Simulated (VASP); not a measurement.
OSZICAR of a VASP run on CsI (CsCl type):

OSZICAR:
```
       N       E                     dE             d eps       ncg     rms          rms(c)
DAV:   1     0.999785741198E+02    0.99979E+02   -0.64065E+03   480   0.111E+03
DAV:   2     0.624215374879E+01   -0.93736E+02   -0.88458E+02   672   0.173E+02
DAV:   3    -0.947155564504E+00   -0.71893E+01   -0.71707E+01   608   0.552E+01
DAV:   4    -0.103668449032E+01   -0.89529E-01   -0.89507E-01   572   0.784E+00
DAV:   5    -0.103785080277E+01   -0.11663E-02   -0.11663E-02   608   0.898E-01    0.144E+00
DAV:   6    -0.909856553787E+00    0.12799E+00   -0.17835E-01   544   0.201E+00    0.103E+00
DAV:   7    -0.883151473887E+00    0.26705E-01   -0.13380E-01   572   0.180E+00    0.524E-01
DAV:   8    -0.885034873943E+00   -0.18834E-02   -0.88409E-03   536   0.663E-01    0.882E-02
DAV:   9    -0.885215292324E+00   -0.18042E-03   -0.69062E-04   576   0.186E-01    0.673E-02
DAV:  10    -0.885290275468E+00   -0.74983E-04   -0.11947E-04   536   0.784E-02    0.149E-02
DAV:  11    -0.885290021896E+00    0.25357E-06   -0.31547E-05   560   0.329E-02    0.387E-03
DAV:  12    -0.885290412003E+00   -0.39011E-06   -0.23766E-06   576   0.121E-02    0.120E-03
DAV:  13    -0.885290400806E+00    0.11197E-07   -0.48440E-08   424   0.188E-03
   1 F= -.88529040E+00 E0= -.88529040E+00  d E =-.547658E-19
```

Which electronic solver shows in the log?

It is blocked Davidson (ALGO = Normal, or the opening steps of other solvers). The INCAR had ALGO = Normal.

Can the final energy be trusted as converged?

Self-consistency was reached. It stopped with EDIFF = 1E-7, NELM = 100 (optB88-vdW, plane waves, VASP's PBE PAW potentials (set 64)).

The compound is CsI in the CsCl type structure. This cell is one point of a volume scan, at 0.94 of the reference volume.
